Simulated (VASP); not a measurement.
Computed with rev-vdW-DF2, VASP's PBE PAW potentials (set 64) (plane waves; VASP).

Input for VASP

**KPOINTS**
```
k-points along high-symmetry lines
10
Line-mode
Reciprocal
  0.000000   0.000000   0.000000 ! GAMMA
 -0.000000   0.500000   0.000000 ! M

 -0.000000   0.500000   0.000000 ! M
 -0.333333   0.666667   0.000000 ! K

 -0.333333   0.666667   0.000000 ! K
  0.000000   0.000000   0.000000 ! GAMMA

  0.000000   0.000000   0.000000 ! GAMMA
  0.000000   0.000000   0.500000 ! A

  0.000000   0.000000   0.500000 ! A
 -0.000000   0.500000   0.500000 ! L

 -0.000000   0.500000   0.500000 ! L
 -0.333333   0.666667   0.500000 ! H

 -0.333333   0.666667   0.500000 ! H
  0.000000   0.000000   0.500000 ! A

 -0.000000   0.500000   0.500000 ! L
 -0.000000   0.500000   0.000000 ! M

 -0.333333   0.666667   0.500000 ! H
 -0.333333   0.666667   0.000000 ! K
```

POSCAR:
```
Tc
1
    1.3687292882    -2.3707090616     0.0000000000
    1.3687292882     2.3707090616    -0.0000000000
    0.0000000000     0.0000000000     4.3803666370
Tc
2
Direct
  0.3333330000   0.6666670000   0.2500000000
  0.6666670000   0.3333330000   0.7500000000
```

**INCAR**
```
SYSTEM = Tc
PREC = Accurate; ENCUT = 520; LREAL = F
LASPH = T; ICHARG = 11
EDIFF = 1E-7; NELM = 100; ALGO = Normal
LMAXMIX = 4
ISMEAR = 0; SIGMA = 0.05
GGA = MK; LUSE_VDW = T; AGGAC = 0.0
PARAM1 = 0.1234568; PARAM2 = 0.7114; ZAB_VDW = -1.8867
LWAVE = F; LCHARG = F; LORBIT = 11
```

POTCAR, in this order: Tc_pv (PBE.64 set). Program: vasp_std. Read from the step before: CHGCAR.

Output of the run:

OSZICAR:
```
       N       E                     dE             d eps       ncg     rms          rms(c)
DAV:   1     0.315936582191E+03    0.31594E+03   -0.17071E+04  3076   0.162E+03
DAV:   2    -0.797242516818E+01   -0.32391E+03   -0.32034E+03  3369   0.456E+02
DAV:   3    -0.158496365917E+02   -0.78772E+01   -0.76429E+01  3703   0.806E+01
DAV:   4    -0.159204140250E+02   -0.70777E-01   -0.70008E-01  3297   0.768E+00
DAV:   5    -0.159211209772E+02   -0.70695E-03   -0.70659E-03  3516   0.722E-01
DAV:   6    -0.159211337061E+02   -0.12729E-04   -0.12729E-04  3522   0.844E-02
DAV:   7    -0.159211339220E+02   -0.21593E-06   -0.21594E-06  3479   0.102E-02
DAV:   8    -0.159211339267E+02   -0.46325E-08   -0.51287E-08  2191   0.145E-03
   1 F= -.15921134E+02 E0= -.15918179E+02  d E =-.591003E-02
```

### OUTCAR
```
 val. band max:       12.5652068400   @ k =  -0.3333   0.6667   0.5000

 cond. band min:      12.5943878699   @ k =  -0.3333   0.6667   0.1111



 k-point     1 :       0.0000    0.0000    0.0000
  band No.  band energies     occupation
      1     -26.7787      2.00000
      2     -25.6439      2.00000
      3     -25.6439      2.00000
      4     -25.4511      2.00000
      5     -25.4511      2.00000
      6     -25.4100      2.00000
      7       5.3458      2.00000
      8       7.2158      2.00000
      9      11.0979      2.00000
     10      11.0979      2.00000
     11      11.1893      2.00000
     12      11.8263      2.00000
     13      11.8263      2.00000
     14      12.5128      1.96561
     15      12.5128      1.96554
     16      14.4490      0.00000
     17      15.2162      0.00000

 k-point     2 :       0.0000    0.0556    0.0000
  band No.  band energies     occupation
      1     -26.7658      2.00000
      2     -25.6730      2.00000
      3     -25.6535      2.00000
      4     -25.4814      2.00000
      5     -25.4551      2.00000
      6     -25.4156      2.00000
      7       5.4636      2.00000
      8       7.3123      2.00000
      9      10.8084      2.00000
     10      11.1982      2.00000
     11      11.4444      2.00000
     12      11.7629      2.00000
     13      11.9198      2.00000
     14      12.3759      2.00000
     15      12.4318      1.99999
     16      13.6505      0.00000
     17      15.2684      0.00000

 k-point     3 :       0.0000    0.1111    0.0000
  band No.  band energies     occupation
      1     -26.7279      2.00000
      2     -25.7569      2.00000
      3     -25.6806      2.00000
      4     -25.5678      2.00000
      5     -25.4669      2.00000
      6     -25.4321      2.00000
      7       5.8036      2.00000
      8       7.5772      2.00000
      9      10.4346      2.00000
     10      11.4946      2.00000
     11      11.5529      2.00000
     12      11.8043      2.00000
...
```

The density is held fixed in this step, so its total energy and stress have no physical meaning. Tc is a metal: the "val. band max" and "cond. band min" in the output are only the highest filled and lowest empty levels among the sampled points of the path, and the space between them is no band gap.

The compound is Tc in the hcp structure. It was relaxed first.
